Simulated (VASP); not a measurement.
Given:

```yaml
crystal:
  lattice:
    - [0.00000, 2.32057, 2.32057]
    - [2.27507, 0.04550, 2.27507]
    - [2.27507, 2.27507, 0.04550]
  atoms:
    - { symbol: Ga, position: [0.00000, 0.00000, 0.00000] }
    - { symbol: N, position: [0.25000, 0.25000, 0.25000] }
```

These are PBE GGA, VASP's PBE PAW potentials (set 64) (plane waves; VASP 6.6.1) values and carry that method's errors. Settings: 600 eV cut-off, 10×10×10 Γ-centred mesh, Gaussian smearing of 0.050 eV, potentials Ga_d N.

Question: Predict the energy per atom (σ→0), band gap (on the k-mesh) with the smallest direct gap where there is one.

Answer: 
```
Quantity                                              Value
-----------------------------------  ----------------------
band gap (on the k-mesh)                            1.44 eV
smallest direct gap (on the k-mesh)                 1.44 eV
energy per atom (σ→0)                -585.4 kJ/mol of atoms
```

Total energies compare only between runs with the same potentials, cut-off and functional.

The compound is GaN in the zinc blende structure, a metastable form; wurtzite is the usual one. This cell was strained or had an atom moved on purpose.
